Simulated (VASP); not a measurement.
Na$_{2}$S (antifluorite) relaxed at rising pressure, in one space group throughout; other phases were not tried. The pressures are those reached. These are PBE GGA, VASP's PBE PAW potentials (set 64) (plane waves; VASP) values and carry that method's errors.

```json
[
 {"P (GPa)": "0.11", "V (Å³/atom)": "23.524", "k-mesh": "6×6×6"},
 {"P (GPa)": "4.87", "V (Å³/atom)": "20.729", "k-mesh": "6×6×6"},
 {"P (GPa)": "9.96", "V (Å³/atom)": "18.956", "k-mesh": "6×6×6"},
 {"P (GPa)": "19.94", "V (Å³/atom)": "16.820", "k-mesh": "7×7×7"},
 {"P (GPa)": "29.85", "V (Å³/atom)": "15.467", "k-mesh": "7×7×7"}
]
```

A change of mesh leaves a small step in the series.

Question: Fit an equation of state and predict the volume at 44.89 GPa.

Answer: Least squares on the third-order Birch-Murnaghan form, P = (3B0/2)(y⁷ − y⁵)[1 + (3/4)(B′ − 4)(y² − 1)] with y = (V0/V)^(1/3), gives V0 = 23.613 Å³/atom, B0 = 28 GPa and B′ = 4.3, and so 14.075 Å³/atom. The run gave 14.070 Å³/atom, -0.0 % from the fit.

Pressures at which the relaxation failed are left out.

The compound is Na2S in the antifluorite structure.
